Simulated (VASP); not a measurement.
# MoSeS in VASP: single point with PBEsol+D3(BJ)

Aim: the single point of MoSeS with PBEsol+D3(BJ).

Program: VASP 6.6.1. These are calculated values, not measurements. Logs are shortened: lines on timing, memory, paths and dates and some standing lists are left out, and cuts for length are marked.

## Step 1: The cell of the first run

The cell holds a sheet with vacuum, 3 atoms: a = 3.176 Å, b = 3.176 Å, c = 30.200 Å, α = 90.00°, β = 90.00°, γ = 120.00°.

## Step 2: Single point, PBEsol+D3(BJ)

The input, INCAR:

```
PREC = Accurate
ENCUT = 400
EDIFF = 1E-6
ISMEAR = 0
SIGMA = 0.03
LREAL = False
LASPH = True
NELM = 120
ALGO = Normal
ISIF = 2
LWAVE = False
LCHARG = False
LDIPOL = True
IDIPOL = 3
DIPOL = 0.5 0.5 0.284
GGA = PS
IVDW = 12
NBANDS = 20
GGA_COMPAT = False
NELMDL = -8
```

The input, KPOINTS:

```
regular mesh
0
Gamma
  12 12 1
```

The input, POSCAR:

```
MoSeS
1.0
    3.1756122037      0.0000000000      0.0000000000
   -1.5878061019      2.7501608410      0.0000000000
    0.0000000000      0.0000000000     30.1999999990
S Mo Se
1 1 1
Direct
    0.6666666667      0.3333333333      0.2313793578
    0.3333333333      0.6666666667      0.2820871760
    0.6666666667      0.3333333333      0.3385202212
```

Potentials or basis: VASP PAW PBE potentials, release 64 (S, Mo_sv, Se).

Started as:

```console
cat potpaw_PBE.64/S/POTCAR potpaw_PBE.64/Mo_sv/POTCAR potpaw_PBE.64/Se/POTCAR > POTCAR
mpirun -np 1 vasp_std > vasp.out
```

OUTCAR:

```text
PREC = Accurate
   ENCUT = 400
   EDIFF = 1E-6
   ISMEAR = 0
   LREAL = False
   LASPH = True
   NELM = 120
   ISIF = 2
   GGA = PS
   IVDW = 12
   NELMDL = -8
 IVDW          = 12

 ion  position               nearest neighbor table
   1  0.667  0.333  0.231-   2 2.39   2 2.39   2 2.39
   2  0.333  0.667  0.282-   1 2.39   1 2.39   1 2.39   3 2.50   3 2.50   3 2.50
   3  0.667  0.333  0.339-   2 2.50   2 2.50   2 2.50

  LATTYP: Found a hexagonal cell.
 ALAT       =     3.1756122037
 C/A-ratio  =     9.5099773089

  Lattice vectors:

 A1 = (   3.1756122037,   0.0000000000,   0.0000000000)
 A2 = (  -1.5878061019,   2.7501608410,   0.0000000000)
 A3 = (   0.0000000000,   0.0000000000,  30.1999999990)

Analysis of symmetry for initial positions (statically):
=====================================================================
 Subroutine PRICEL returns:
 Original cell was already a primitive cell.

 Routine SETGRP: Setting up the symmetry group for a
 hexagonal supercell.

 Subroutine GETGRP returns: Found  6 space group operations
 (whereof  6 operations were pure point group operations)
 out of a pool of 24 trial point group operations.

The static configuration has the point symmetry C_3v.

Analysis of symmetry for dynamics (positions and initial velocities):
=====================================================================
 Subroutine PRICEL returns:
 Original cell was already a primitive cell.

 Routine SETGRP: Setting up the symmetry group for a
 hexagonal supercell.

 Subroutine GETGRP returns: Found  6 space group operations
 (whereof  6 operations were pure point group operations)
 out of a pool of 24 trial point group operations.

The dynamic configuration has the point symmetry C_3v.

 Subroutine INISYM returns: Found  6 space group operations
 (whereof  6 operations are pure point group operations),
 and found     1 'primitive' translations

----------------------------------------------------------------------------------------

                                     Primitive cell

  volume of cell :     263.7500

  direct lattice vectors                    reciprocal lattice vectors
     3.175612204  0.000000000  0.000000000     0.314899911  0.181807548  0.000000000
    -1.587806102  2.750160841  0.000000000     0.000000000  0.363615097  0.000000000
     0.000000000  0.000000000 30.199999999     0.000000000  0.000000000  0.033112583

  length of vectors
     3.175612204  3.175612204 30.199999999     0.363615097  0.363615097  0.033112583

  position of ions in fractional coordinates (direct lattice)
     0.666666667  0.333333333  0.231379358
     0.333333333  0.666666667  0.282087176
     0.666666667  0.333333333  0.338520221

  ion indices of the primitive-cell ions
   primitive index   ion index
                 1           1
                 2           2
                 3           3

----------------------------------------------------------------------------------------

 KPOINTS: regular mesh

Automatic generation of k-mesh.
 Grid dimensions read from file:
 generate k-points for:   12   12    1

 Generating k-lattice:

  Cartesian coordinates                     Fractional coordinates (reciprocal lattice)
     0.026241659  0.015150629  0.000000000     0.083333333 -0.000000000  0.000000000
     0.000000000  0.030301258  0.000000000     0.000000000  0.083333333  0.000000000
     0.000000000  0.000000000  0.033112583     0.000000000  0.000000000  1.000000000

  Length of vectors
     0.030301258  0.030301258  0.033112583

  Shift w.r.t. Gamma in fractional coordinates (k-lattice)
     0.000000000  0.000000000  0.000000000

 Subroutine IBZKPT returns following result:
 ===========================================

 Found     19 irreducible k-points:

 Following reciprocal coordinates:
            Coordinates               Weight
  0.000000  0.000000  0.000000      1.000000
  0.083333  0.000000  0.000000      6.000000
  0.166667  0.000000  0.000000      6.000000
  0.250000  0.000000  0.000000      6.000000
  0.333333  0.000000  0.000000      6.000000
  0.416667  0.000000  0.000000      6.000000
[... 11 lines left out ...]
  0.333333  0.250000  0.000000     12.000000
  0.333333  0.333333  0.000000      2.000000
   k-points           NKPTS =     19   k-points in BZ     NKDIM =     19   number of bands    NBANDS=     20
   number of dos      NEDOS =    301   number of ions     NIONS =      3
   total plane-waves  NPLWV = 115200
   dimension x,y,z NGX =    24 NGY =   24 NGZ =  200
   dimension x,y,z NGXF=    48 NGYF=   48 NGZF=  400
   ions per type =               1   1   1
   NGX,Y,Z   is equivalent  to a cutoff of  12.56, 12.56, 11.01 a.u.
   NGXF,Y,Z  is equivalent  to a cutoff of  25.13, 25.13, 22.02 a.u.
 SYSTEM =  unknown system
   PREC   = accura    normal or accurate (medium, high low for compatibility)
   ISTART =      0    job   : 0-new  1-cont  2-samecut
   ICHARG =      2    charge: 1-file 2-atom 10-const
   ISPIN  =      1    spin polarized calculation?
   LNONCOLLINEAR =      F non collinear calculations
   LSORBIT =      F    spin-orbit coupling
   LASPH  =      T    aspherical Exc in radial PAW
   ENCUT  =  400.0 eV  29.40 Ry    5.42 a.u.   5.18  5.18 49.25*2*pi/ulx,y,z
   NELM   =    120;   NELMIN=  2; NELMDL= -8     # of ELM steps
   EDIFF  = 0.1E-05   stopping-criterion for ELM
   LREAL  =      F    real-space projection
   EDIFFG = 0.1E-04   stopping-criterion for IOM
   NSW    =      0    number of steps for IOM
   IBRION =     -1    ionic relax: 0-MD 1-quasi-New 2-CG
   NFREE  =      0    steps in history (QN), initial steepest desc. (CG)
   ISIF   =      2    stress and relaxation
   ISYM   =      2    0-nonsym 1-usesym 2-fastsym
   POTIM  = 0.5000    time-step for ionic-motion
   TEBEG  =    0.0;   TEEND  =   0.0 temperature during run
   PSTRESS=    0.0 pullay stress
   NELECT =      26.0000    total number of electrons
   NUPDOWN=      -1.0000    fix difference up-down
   EMIN   =  10.00;   EMAX   =-10.00  energy-range for DOS
   EFERMI =   0.00;   METHOD = LEGACY
   ISMEAR =     0;   SIGMA  =   0.03  broadening in eV -4-tet -1-fermi 0-gaus
   EFERMI_NEDOS =   21; number of points for ismear=-14 and -15
   IALGO  =     38    algorithm
   IMIX   =      4    mixing-type and parameters
     AMIX     =   0.40;   BMIX     =  1.00
     AMIX_MAG =   1.60;   BMIX_MAG =  1.00
  volume/ion in A,a.u.               =      87.92       593.29
  Fermi-wavevector in a.u.,A,eV,Ry     =   0.756255  1.429115  7.781473  0.571922
  Thomas-Fermi vector in A             =   1.854335
   LORBIT       =      0    0 simple, 1 ext, 2 COOP (PROOUT), +10 PAW based schemes
   GGA     = PS    functional components
   LHFCALC =     F    Hartree Fock is set to
   AEXX    =    0.0000 exact exchange contribution
   IVDW    =    12    specifies the selected vdW correction
   LEPSILON=     F    determine dielectric tensor
   LRPA    =     F    only Hartree local field effects (RPA)
 non-spin polarized calculation
 Gauss-broadening in eV      SIGMA  =   0.03
  energy-cutoff  :      400.00
  volume of cell :      263.75
 maximum number of plane-waves:      4823
 NGX is ok and might be reduce to    24
   NGX = 11   NGY = 11   NGZ = 99

 number of electron      26.0000000 magnetization

 dipolmoment           0.000000      0.000000     -0.034233 electrons x Angstroem

 Free energy of the ion-electron system (eV)
  ---------------------------------------------------
  ext. energy  EPLUGINS =         0.00000000
  ---------------------------------------------------
  free energy    TOTEN  =       -22.47256911 eV

  energy without entropy =      -22.47256911  energy(sigma->0) =      -22.47256911

 E-fermi :  -2.8793     XC(G=0):  -2.6623

 val. band max:       -3.0591103893   @ k =   0.3333   0.3333   0.0000
 cond. band min:      -1.3383371223   @ k =   0.1667   0.1667   0.0000
 fundamental gap:      1.7207732670
 Fermi energy:        -2.8792936549

 k-point     1 :       0.0000    0.0000    0.0000
  band No.  band energies     occupation
      1     -63.6951      2.00000
      2     -37.9341      2.00000
      3     -37.6583      2.00000
      4     -37.6583      2.00000
      5     -17.5273      2.00000
      6     -16.1492      2.00000
[... 12 lines left out ...]
     19       2.4258      0.00000
     20       2.5819      0.00000

 k-point     2 :       0.0833    0.0000    0.0000
  band No.  band energies     occupation
      1     -63.6924      2.00000
      2     -37.9287      2.00000
      3     -37.6849      2.00000
      4     -37.6643      2.00000
      5     -17.4192      2.00000
      6     -16.0950      2.00000
[... 12 lines left out ...]
     19       2.5753      0.00000
     20       2.7383      0.00000

 k-point     3 :       0.1667    0.0000    0.0000
  band No.  band energies     occupation
      1     -63.6852      2.00000
      2     -37.9138      2.00000
      3     -37.7571      2.00000
      4     -37.6807      2.00000
      5     -17.1095      2.00000
      6     -15.9406      2.00000
[... 12 lines left out ...]
     19       2.9916      0.00000
     20       3.1443      0.00000

 k-point     4 :       0.2500    0.0000    0.0000
  band No.  band energies     occupation
      1     -63.6754      2.00000
      2     -37.8936      2.00000
      3     -37.8547      2.00000
      4     -37.7032      2.00000
      5     -16.6439      2.00000
      6     -15.7119      2.00000
[... 314 lines left out ...]
 k-point    18 :       0.3333    0.2500    0.0000
  band No.  band energies     occupation
      1     -63.6519      2.00000
      2     -37.9788      2.00000
      3     -37.8601      2.00000
      4     -37.8454      2.00000
      5     -15.2659      2.00000
      6     -14.9998      2.00000
[... 12 lines left out ...]
     19       4.9329      0.00000
     20       6.0280      0.00000

 k-point    19 :       0.3333    0.3333    0.0000
  band No.  band energies     occupation
      1     -63.6506      2.00000
      2     -37.9495      2.00000
      3     -37.9053      2.00000
      4     -37.8427      2.00000
      5     -15.1806      2.00000
      6     -14.9414      2.00000
[... 12 lines left out ...]
     19       4.1197      0.00000
     20       6.4028      0.00000

------------------------ aborting loop because EDIFF is reached ----------------------------------------

 vacuum level on the upper side and lower side of the slab       (xc-potential included)        -0.356         0.339

 Edisp (eV)   -0.81089

 E8    (eV) :    -0.5432

  FORCE on cell =-STRESS in cart. coord.  units (eV):
  Direction    XX          YY          ZZ          XY          YZ          ZX
  --------------------------------------------------------------------------------------
  -------------------------------------------------------------------------------------
  Total      -0.04089    -0.04089    -0.02868     0.00000     0.00000    -0.00000
  in kB      -0.24838    -0.24838    -0.17425     0.00000     0.00000    -0.00000
  external pressure =       -0.22 kB  Pullay stress =        0.00 kB

 VOLUME and BASIS-vectors are now :
 -----------------------------------------------------------------------------
  energy-cutoff  :      400.00
  volume of cell :      263.75
      direct lattice vectors                 reciprocal lattice vectors
     3.175612204  0.000000000  0.000000000     0.314899911  0.181807548  0.000000000
    -1.587806102  2.750160841  0.000000000     0.000000000  0.363615097  0.000000000
     0.000000000  0.000000000 30.199999999     0.000000000  0.000000000  0.033112583

 POSITION                                       TOTAL-FORCE (eV/Angst)
 -----------------------------------------------------------------------------------
      1.58781      0.91672      6.98766        -0.000000      0.000000     -0.002678
     -0.00000      1.83344      8.51903         0.000000     -0.000000     -0.046518
      1.58781      0.91672     10.22331         0.000000     -0.000000      0.049196
 -----------------------------------------------------------------------------------
    total drift:                                0.000000     -0.000000      0.000275

  FREE ENERGIE OF THE ION-ELECTRON SYSTEM (eV)
  ---------------------------------------------------
  free  energy   TOTEN  =       -23.2834587192 eV

  energy  without entropy=      -23.2834587192  energy(sigma->0) =      -23.28345872

 vacuum level on the upper side and lower side of the slab         2.215         2.924
```

It took 1.9 min on 1 thread of Intel Xeon 8481C, shared host; peak memory 0.35 GiB.

Results:

* Free energy: -23.2835 eV
* Largest force: 0.049 eV/Å
* Band gap on the k mesh: 1.72 eV (least direct gap 1.80 eV)
* Dispersion energy per atom: -0.270 eV

Forces on the atoms (eV/Å):
```
S    0.000  0.000 -0.003
Mo   0.000  0.000 -0.047
Se   0.000  0.000  0.049
```

Levels at points of the mesh, in eV from the valence-band top:
| k point | band 11 | band 12 | band 13 | band 14 | band 15 | band 16 |
| --- | --- | --- | --- | --- | --- | --- |
| (0.00, 0.00, 0.00) | -1.10 | -1.10 | -0.17 | 3.02 | 3.02 | 3.40 |
| (0.50, 0.00, 0.00) | -2.01 | -0.68 | -0.60 | 2.34 | 2.71 | 3.82 |

Caveat: the PAW data sets were made with another functional, which shifts forces and pressure a little.
